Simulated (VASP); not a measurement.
# Zr3P (Pm-3n) in VASP: single point with r2SCAN

Aim: the single point of Zr3P with r2SCAN.

Program: VASP 6.6.1. These are calculated values, not measurements. Logs are shortened: lines on timing, memory, paths and dates and some standing lists are left out, and cuts for length are marked.

## 1. The cell of the first run

It takes space group Pm-3n (No. 223, cubic). Conventional cell: a = 5.359 Å, b = 5.359 Å, c = 5.359 Å, α = 90.00°, β = 90.00°, γ = 90.00°. P (site symmetry m-3) has 12 Zr at 3.00 Å within 3.9 Å. Within 3.5 Å of Zr (site symmetry -4m2) lie 10 Zr at 2.68 to 3.28 Å and 4 P at 3.00 Å.

## 2. Single point, r2SCAN

POSCAR

```
Zr3P
1.0
    5.3589890000      0.0000000000      0.0000000000
    0.0000000000      5.3589890000      0.0000000000
    0.0000000000      0.0000000000      5.3589890000
P Zr
2 6
Direct
    0.0000000000      0.0000000000      0.0000000000
    0.5000000000      0.5000000000      0.5000000000
    0.2500000000      0.0000000000      0.5000000000
    0.5000000000      0.7500000000      0.0000000000
    0.7500000000      0.0000000000      0.5000000000
    0.5000000000      0.2500000000      0.0000000000
    0.0000000000      0.5000000000      0.7500000000
    0.0000000000      0.5000000000      0.2500000000
```

INCAR.step1

```
SYSTEM = Zr3P
  ALGO = Normal
  EDIFF = 1E-5
  ENCUT = 550
  GGA = PE
  GGA_COMPAT = .False.
  ISMEAR = -1
  LASPH = .True.
  LCHARG = .False.
  LREAL = .False.
  LWAVE = .True.
  NBANDS = 51
  NELM = 120
  PREC = Accurate
  SIGMA = 0.1
```

INCAR.step2

```
SYSTEM = Zr3P
  ALGO = Normal
  EDIFF = 1E-6
  ENCUT = 550
  GGA_COMPAT = .False.
  ISIF = 2
  ISMEAR = -1
  ISTART = 1
  LASPH = .True.
  LCHARG = .False.
  LMIXTAU = .True.
  LREAL = .False.
  LWAVE = .False.
  METAGGA = R2SCAN
  NBANDS = 51
  NELM = 120
  PREC = Accurate
  SIGMA = 0.1
```

KPOINTS

```
k-points
0
Gamma
  6 6 6
  0 0 0
```

Potentials or basis: VASP PAW PBE potentials, release 64 (P, Zr_sv).

Command:

```bash
cat potpaw_PBE.64/P/POTCAR potpaw_PBE.64/Zr_sv/POTCAR > POTCAR
cp INCAR.step1 INCAR
mpirun -np 1 vasp_std > vasp.out
cp INCAR.step2 INCAR
mpirun -np 1 vasp_std > vasp.out
```

OUTCAR:

```text
SYSTEM = Zr3P
   EDIFF = 1E-6
   ENCUT = 550
   ISIF = 2
   ISMEAR = -1
   ISTART = 1
   LASPH = .True.
   LREAL = .False.
   METAGGA = R2SCAN
   NELM = 120
   PREC = Accurate

 ion  position               nearest neighbor table
   1  0.000  0.000  0.000-   3 3.00   4 3.00   5 3.00   6 3.00   7 3.00   8 3.00   3 3.00   5 3.00
                             7 3.00   8 3.00   4 3.00   6 3.00
   2  0.500  0.500  0.500-   3 3.00   4 3.00   5 3.00   6 3.00   7 3.00   8 3.00   4 3.00   6 3.00
                             3 3.00   5 3.00   7 3.00   8 3.00
   3  0.250  0.000  0.500-   5 2.68   5 2.68   1 3.00   1 3.00   2 3.00   2 3.00   8 3.28   7 3.28
                             8 3.28   7 3.28   6 3.28   4 3.28   4 3.28   6 3.28
   4  0.500  0.750  0.000-   6 2.68   6 2.68   1 3.00   2 3.00   2 3.00   1 3.00   8 3.28   7 3.28
                             7 3.28   8 3.28   3 3.28   5 3.28   3 3.28   5 3.28
   5  0.750  0.000  0.500-   3 2.68   3 2.68   1 3.00   1 3.00   2 3.00   2 3.00   8 3.28   7 3.28
                             8 3.28   7 3.28   6 3.28   4 3.28   4 3.28   6 3.28
   6  0.500  0.250  0.000-   4 2.68   4 2.68   1 3.00   2 3.00   2 3.00   1 3.00   8 3.28   7 3.28
                             7 3.28   8 3.28   5 3.28   3 3.28   3 3.28   5 3.28
   7  0.000  0.500  0.750-   8 2.68   8 2.68   1 3.00   2 3.00   1 3.00   2 3.00   3 3.28   4 3.28
                             5 3.28   3 3.28   5 3.28   6 3.28   4 3.28   6 3.28
   8  0.000  0.500  0.250-   7 2.68   7 2.68   1 3.00   2 3.00   1 3.00   2 3.00   3 3.28   4 3.28
                             5 3.28   3 3.28   5 3.28   6 3.28   4 3.28   6 3.28

  LATTYP: Found a simple cubic cell.
 ALAT       =     5.3589890000

  Lattice vectors:

 A1 = (   5.3589890000,   0.0000000000,   0.0000000000)
 A2 = (   0.0000000000,   5.3589890000,   0.0000000000)
 A3 = (   0.0000000000,   0.0000000000,   5.3589890000)

Analysis of symmetry for initial positions (statically):
=====================================================================
 Subroutine PRICEL returns:
 Original cell was already a primitive cell.

 Routine SETGRP: Setting up the symmetry group for a
 simple cubic supercell.

 Subroutine GETGRP returns: Found 48 space group operations
 (whereof 24 operations were pure point group operations)
 out of a pool of 48 trial point group operations.

The static configuration has the point symmetry T_h .
 The point group associated with its full space group is O_h .

Analysis of symmetry for dynamics (positions and initial velocities):
=====================================================================
 Subroutine PRICEL returns:
 Original cell was already a primitive cell.

 Routine SETGRP: Setting up the symmetry group for a
 simple cubic supercell.

 Subroutine GETGRP returns: Found 48 space group operations
[... 121 lines left out ...]
   PSTRESS=    0.0 pullay stress
   NELECT =      82.0000    total number of electrons
   NUPDOWN=      -1.0000    fix difference up-down
   EMIN   =  10.00;   EMAX   =-10.00  energy-range for DOS
   EFERMI =   0.00;   METHOD = LEGACY
   ISMEAR =    -1;   SIGMA  =   0.10  broadening in eV -4-tet -1-fermi 0-gaus
   EFERMI_NEDOS =   21; number of points for ismear=-14 and -15
   IALGO  =     38    algorithm
   IMIX   =      4    mixing-type and parameters
     AMIX     =   0.40;   BMIX     =  1.00
     AMIX_MAG =   1.60;   BMIX_MAG =  1.00
  volume/ion in A,a.u.               =      19.24       129.82
  Fermi-wavevector in a.u.,A,eV,Ry     =   1.327180  2.508007 23.965403  1.761407
  Thomas-Fermi vector in A             =   2.456512
   LORBIT       =      0    0 simple, 1 ext, 2 COOP (PROOUT), +10 PAW based schemes
   METAGGA = R2SCAN    functional components
   LHFCALC =     F    Hartree Fock is set to
   AEXX    =    0.0000 exact exchange contribution
   IVDW    =     0    specifies the selected vdW correction
   LEPSILON=     F    determine dielectric tensor
   LRPA    =     F    only Hartree local field effects (RPA)
 non-spin polarized calculation
  energy-cutoff  :      550.00
  volume of cell :      153.90
 maximum number of plane-waves:      4632
 NGX is ok and might be reduce to    42
   NGX = 21   NGY = 21   NGZ = 21

 number of electron      81.9999995 magnetization

 Free energy of the ion-electron system (eV)
  ---------------------------------------------------
  ext. energy  EPLUGINS =         0.00000000
  ---------------------------------------------------
  free energy    TOTEN  =      -158.11520864 eV

  energy without entropy =     -157.79692237  energy(sigma->0) =     -157.95606551

 E-fermi :  10.1463     XC(G=0): -12.4032

 val. band max:       10.1455675590   @ k =   0.5000   0.1667   0.0000
 cond. band min:      10.1690788865   @ k =   0.5000   0.5000   0.1667
 fundamental gap:      0.0235113275
 Fermi energy:        10.1463376694

 k-point     1 :       0.0000    0.0000    0.0000
  band No.  band energies     occupation
      1     -40.1181      2.00000
      2     -39.9994      2.00000
      3     -39.9994      2.00000
      4     -39.6831      2.00000
      5     -39.6831      2.00000
      6     -39.6831      2.00000
[... 1069 lines left out ...]
     50      13.4867      0.00000
     51      13.4867      0.00000

------------------------ aborting loop because EDIFF is reached ----------------------------------------

  FORCE on cell =-STRESS in cart. coord.  units (eV):
  Direction    XX          YY          ZZ          XY          YZ          ZX
  --------------------------------------------------------------------------------------
  -------------------------------------------------------------------------------------
  Total        1.2094011      1.2094011      1.2094011      0.0000000      0.0000000      0.0000000
  in kB       12.5901923     12.5901923     12.5901923      0.0000000      0.0000000      0.0000000
  external PRESSURE =      12.5901923 kB  Pullay stress =       0.0000000 kB

 VOLUME and BASIS-vectors are now :
 -----------------------------------------------------------------------------
  energy-cutoff  :      550.00
  volume of cell :      153.90
      direct lattice vectors                 reciprocal lattice vectors
     5.358989000  0.000000000  0.000000000     0.186602361  0.000000000  0.000000000
     0.000000000  5.358989000  0.000000000     0.000000000  0.186602361  0.000000000
     0.000000000  0.000000000  5.358989000     0.000000000  0.000000000  0.186602361

 POSITION                                       TOTAL-FORCE (eV/Angst)
 -----------------------------------------------------------------------------------
      0.00000      0.00000      0.00000         0.000000     -0.000000     -0.000000
      2.67949      2.67949      2.67949         0.000000     -0.000000     -0.000000
      1.33975      0.00000      2.67949         0.000000     -0.000000     -0.000000
      2.67949      4.01924      0.00000        -0.000000      0.000000      0.000000
      4.01924      0.00000      2.67949        -0.000000      0.000000      0.000000
      2.67949      1.33975      0.00000         0.000000     -0.000000     -0.000000
      0.00000      2.67949      4.01924        -0.000000      0.000000      0.000000
      0.00000      2.67949      1.33975         0.000000      0.000000     -0.000000
 -----------------------------------------------------------------------------------
    total drift:                                0.000000     -0.000000     -0.000000

  FREE ENERGIE OF THE ION-ELECTRON SYSTEM (eV)
  ---------------------------------------------------
  free  energy   TOTEN  =      -158.1152086445 eV

  energy  without entropy=     -157.7969223673  energy(sigma->0) =     -157.95606551
```

OUTCAR.step1:

```text
SYSTEM = Zr3P
   EDIFF = 1E-5
   ENCUT = 550
   GGA = PE
   ISMEAR = -1
   LASPH = .True.
   LREAL = .False.
   NELM = 120
[... 1325 lines left out ...]
      2.67949      1.33975      0.00000        -0.000000     -0.000000      0.000000
      0.00000      2.67949      4.01924         0.000000      0.000000      0.000000
      0.00000      2.67949      1.33975         0.000000      0.000000     -0.000000
 -----------------------------------------------------------------------------------
    total drift:                                0.000000     -0.000000     -0.000000

  FREE ENERGIE OF THE ION-ELECTRON SYSTEM (eV)
  ---------------------------------------------------
  free  energy   TOTEN  =       -65.2723689477 eV

  energy  without entropy=      -64.9259366996  energy(sigma->0) =      -65.09915282
```

OSZICAR.step1:

```text
N       E                     dE             d eps       ncg     rms          rms(c)
DAV:   1     0.861686592195E+03    0.86169E+03   -0.44257E+04  2040   0.167E+03
DAV:   2     0.139504500715E+02   -0.84774E+03   -0.82566E+03  2236   0.479E+02
DAV:   3    -0.596722271258E+02   -0.73623E+02   -0.70616E+02  3154   0.107E+02
DAV:   4    -0.665817553844E+02   -0.69095E+01   -0.67881E+01  3064   0.282E+01
DAV:   5    -0.670164244613E+02   -0.43467E+00   -0.43405E+00  2888   0.597E+00    0.325E+01
DAV:   6    -0.654654369280E+02    0.15510E+01   -0.36904E+00  2338   0.878E+00    0.144E+01
DAV:   7    -0.652621267641E+02    0.20331E+00   -0.14379E+00  2968   0.526E+00    0.231E+00
DAV:   8    -0.652695563926E+02   -0.74296E-02   -0.13522E-01  2727   0.134E+00    0.937E-01
DAV:   9    -0.652723205325E+02   -0.27641E-02   -0.14368E-02  2744   0.652E-01    0.237E-01
DAV:  10    -0.652723675500E+02   -0.47018E-04   -0.22870E-03  2697   0.205E-01    0.797E-02
DAV:  11    -0.652723619535E+02    0.55965E-05   -0.10805E-04  2648   0.504E-02    0.197E-02
DAV:  12    -0.652723689477E+02   -0.69942E-05   -0.71855E-06  1485   0.169E-02
   1 F= -.65272369E+02 E0= -.65099153E+02  d E =-.346432E+00
```

It took 12 min on 1 thread of Oxide Virtual Turin-like, shared host; peak memory 0.33 GiB.

Results:

| Quantity | Value |
| --- | --- |
| Free energy | -158.1152 eV |
| Pressure | 1.3 GPa |
| Band gap on the k mesh | zero (bands 41 and 42 overlap by 0.94 eV) |

Caveat: the PAW data sets were made with another functional, which shifts forces and pressure a little.

The gap in the log of VASP goes by the Fermi energy; the results here count the filled bands.